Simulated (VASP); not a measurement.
# ErAs (Pm-3m) in VASP: single point with PBEsol

Aim: the single point of ErAs with PBEsol.

Program: VASP 6.6.1. These are calculated values, not measurements. Logs are shortened: lines on timing, memory, paths and dates and some standing lists are left out, and cuts for length are marked.

### 1 The cell of the first run

The structure is cubic, space group Pm-3m (No. 221). Conventional cell: a = 3.520 Å, b = 3.520 Å, c = 3.520 Å, α = 90.00°, β = 90.00°, γ = 90.00°. Within 4.0 Å of Er (site symmetry m-3m) lie 8 As at 3.05 Å and 6 Er at 3.52 Å. Within 4.0 Å of As (site symmetry m-3m) lie 8 Er at 3.05 Å and 6 As at 3.52 Å.

### 2 Single point, PBEsol, collinear spin, ferromagnetic start

The input, POSCAR:

```
ErAs
1.0
    3.5195524018      0.0000000000      0.0000000000
    0.0000000000      3.5195524018      0.0000000000
    0.0000000000      0.0000000000      3.5195524018
Er As
1 1
Direct
    0.0000000000      0.0000000000      0.0000000000
    0.5000000000      0.5000000000      0.5000000000
```

The input, INCAR.step1:

```
SYSTEM = ErAs
  PREC = Accurate
  ENCUT = 520
  EDIFF = 1E-6
  ISMEAR = 0
  SIGMA = 0.05
  LREAL = .FALSE.
  LASPH = .TRUE.
  NELM = 150
  ALGO = Normal
  ISIF = 2
  LWAVE = .FALSE.
  LCHARG = .TRUE.
  ISPIN = 2
  MAGMOM = 2.77 0
  LMAXMIX = 6
  GGA = PS
  NBANDS = 24
```

The input, KPOINTS.step1:

```
Automatic mesh
0
G
  10 10 10
  0 0 0
```

The input, INCAR.step2:

```
SYSTEM = ErAs
  PREC = Accurate
  ENCUT = 520
  EDIFF = 1E-6
  ISMEAR = -5
  SIGMA = 0.05
  LREAL = .FALSE.
  LASPH = .TRUE.
  NELM = 150
  ALGO = Normal
  ISIF = 2
  LWAVE = .FALSE.
  LCHARG = .FALSE.
  ISPIN = 2
  MAGMOM = 2.77 0
  LORBIT = 10
  LMAXMIX = 6
  GGA = PS
  NEDOS = 1001
  ICHARG = 11
```

The input, KPOINTS.step2:

```
Automatic mesh
0
G
  15 15 15
  0 0 0
```

Potentials or basis: VASP PAW PBE potentials, release 64 (Er, As).

The run is started by

```console
cat potpaw_PBE.64/Er/POTCAR potpaw_PBE.64/As/POTCAR > POTCAR
cp INCAR.step1 INCAR
cp KPOINTS.step1 KPOINTS
mpirun -np 1 vasp_std > vasp.out
cp INCAR.step2 INCAR
cp KPOINTS.step2 KPOINTS
mpirun -np 1 vasp_std > vasp.out
```

OUTCAR:

```text
SYSTEM = ErAs
   PREC = Accurate
   ENCUT = 520
   EDIFF = 1E-6
   ISMEAR = -5
   LREAL = .FALSE.
   LASPH = .TRUE.
   NELM = 150
   ISIF = 2
   ISPIN = 2
   LORBIT = 10
   GGA = PS
   ICHARG = 11

 ion  position               nearest neighbor table
   1  0.000  0.000  0.000-   2 3.05   2 3.05   2 3.05   2 3.05   2 3.05   2 3.05   2 3.05   2 3.05

   2  0.500  0.500  0.500-   1 3.05   1 3.05   1 3.05   1 3.05   1 3.05   1 3.05   1 3.05   1 3.05

  LATTYP: Found a simple cubic cell.
 ALAT       =     3.5195524018

  Lattice vectors:

 A1 = (   3.5195524018,   0.0000000000,   0.0000000000)
 A2 = (   0.0000000000,   3.5195524018,   0.0000000000)
 A3 = (   0.0000000000,   0.0000000000,   3.5195524018)

Analysis of symmetry for initial positions (statically):
=====================================================================
 Subroutine PRICEL returns:
 Original cell was already a primitive cell.

 Routine SETGRP: Setting up the symmetry group for a
 simple cubic supercell.

 Subroutine GETGRP returns: Found 48 space group operations
 (whereof 48 operations were pure point group operations)
 out of a pool of 48 trial point group operations.

The static configuration has the point symmetry O_h .

Analysis of symmetry for dynamics (positions and initial velocities):
=====================================================================
 Subroutine PRICEL returns:
 Original cell was already a primitive cell.

 Routine SETGRP: Setting up the symmetry group for a
 simple cubic supercell.

 Subroutine GETGRP returns: Found 48 space group operations
 (whereof 48 operations were pure point group operations)
 out of a pool of 48 trial point group operations.

The dynamic configuration has the point symmetry O_h .

Analysis of structural, dynamic, and magnetic symmetry:
=====================================================================
 Subroutine PRICEL returns:
 Original cell was already a primitive cell.

 Routine SETGRP: Setting up the symmetry group for a
 simple cubic supercell.

 Subroutine GETGRP returns: Found 48 space group operations
 (whereof 48 operations were pure point group operations)
 out of a pool of 48 trial point group operations.

The overall configuration has the point symmetry O_h .

 Subroutine INISYM returns: Found 48 space group operations
 (whereof 48 operations are pure point group operations),
[... 118 lines left out ...]
     AMIX_MAG =   1.60;   BMIX_MAG =  1.00
  volume/ion in A,a.u.               =      21.80       147.11
  Fermi-wavevector in a.u.,A,eV,Ry     =   1.395432  2.636984 26.493675  1.947230
  Thomas-Fermi vector in A             =   2.518884
   LORBIT       =     10    0 simple, 1 ext, 2 COOP (PROOUT), +10 PAW based schemes
   GGA     = PS    functional components
   LHFCALC =     F    Hartree Fock is set to
   AEXX    =    0.0000 exact exchange contribution
   IVDW    =     0    specifies the selected vdW correction
   LEPSILON=     F    determine dielectric tensor
   LRPA    =     F    only Hartree local field effects (RPA)
 spin polarized calculation
 Fermi weights with tetrahedron method with Bloechl corrections
  energy-cutoff  :      520.00
  volume of cell :       43.60
 maximum number of plane-waves:      1201
 NGX is ok and might be reduce to    28

 number of electron      27.0000003 magnetization       2.5440612

 Free energy of the ion-electron system (eV)
  ---------------------------------------------------
  ext. energy  EPLUGINS =         0.00000000
  ---------------------------------------------------
  free energy    TOTEN  =       -12.51584332 eV

  energy without entropy =      -12.51584332  energy(sigma->0) =      -12.51584332

 E-fermi :   4.4581     XC(G=0): -11.1304

 val. band max:        4.5783739015   @ k =   0.2000   0.0000   0.0000
 cond. band min:       4.4540252901   @ k =   0.2000   0.1333   0.0000
 fundamental gap:     -0.1243486113
 Fermi energy:         4.4580883781

 spin component 1

 k-point     1 :       0.0000    0.0000    0.0000
  band No.  band energies     occupation
      1     -44.9707      1.00000
      2     -18.9088      1.00000
      3     -18.9088      1.00000
      4     -18.9088      1.00000
      5      -7.4872      1.00000
      6       1.7094      1.00000
[... 493 lines left out ...]
     17       8.4167      0.00000
     18       8.4942      0.00000

 [... further k-points ...]

 spin component 2

 k-point     1 :       0.0000    0.0000    0.0000
  band No.  band energies     occupation
      1     -43.8851      1.00000
      2     -18.1379      1.00000
      3     -18.1378      1.00000
      4     -18.1378      1.00000
      5      -7.4327      1.00000
      6       3.6087      1.00000
[... 493 lines left out ...]
     17       8.6024      0.00000
     18       8.7646      0.00000

 [... further k-points ...]

------------------------ aborting loop because EDIFF is reached ----------------------------------------

  FORCE on cell =-STRESS in cart. coord.  units (eV):
  Direction    XX          YY          ZZ          XY          YZ          ZX
  --------------------------------------------------------------------------------------
  -------------------------------------------------------------------------------------
  Total        3.1264980      3.1264980      3.1264980      0.0000000      0.0000000     -0.0000000
  in kB      114.8964022    114.8964022    114.8964022      0.0000000      0.0000000     -0.0000000
  external PRESSURE =     114.8964022 kB  Pullay stress =       0.0000000 kB

 VOLUME and BASIS-vectors are now :
 -----------------------------------------------------------------------------
  energy-cutoff  :      520.00
  volume of cell :       43.60
      direct lattice vectors                 reciprocal lattice vectors
     3.519552402  0.000000000  0.000000000     0.284127038  0.000000000  0.000000000
     0.000000000  3.519552402  0.000000000     0.000000000  0.284127038  0.000000000
     0.000000000  0.000000000  3.519552402     0.000000000  0.000000000  0.284127038

 POSITION                                       TOTAL-FORCE (eV/Angst)
 -----------------------------------------------------------------------------------
      0.00000      0.00000      0.00000         0.000000      0.000000      0.000000
      1.75978      1.75978      1.75978         0.000000      0.000000      0.000000
 -----------------------------------------------------------------------------------
    total drift:                                0.000000     -0.000000     -0.000000

  FREE ENERGIE OF THE ION-ELECTRON SYSTEM (eV)
  ---------------------------------------------------
  free  energy   TOTEN  =       -12.5158433228 eV

  energy  without entropy=      -12.5158433228  energy(sigma->0) =      -12.51584332

 total charge

# of ion       s       p       d       f       tot
--------------------------------------------------
    1        2.077   5.780   0.433  11.275  19.565
    2        1.237   1.568   0.023   0.000   2.829
--------------------------------------------------
tot          3.314   7.348   0.457  11.275  22.394

 magnetization (x)

# of ion       s       p       d       f       tot
--------------------------------------------------
    1       -0.000  -0.018   0.031   2.530   2.543
    2        0.002   0.047  -0.001   0.000   0.048
--------------------------------------------------
tot          0.002   0.030   0.030   2.530   2.591
```

It took 3.3 min on 1 thread of AMD EPYC 9R45 (Zen 5), shared host; peak memory 0.28 GiB.

What came out:

```
Net moment                                            : 2.54 μB per cell
Site moments                                          : Er +2.54; As +0.05 μB
Valence electrons inside the program's atomic spheres : Er 19.57; As 2.83
```

Caveat: the magnetic or orbital state may not be the lowest; the PAW data sets were made with another functional, which shifts forces and pressure a little; spin-orbit coupling is left out, which moves the levels of the heavy elements; semilocal functionals describe open f shells poorly, which spoils levels, moments and volumes. The state reached can hang on the start; a lower one may exist.
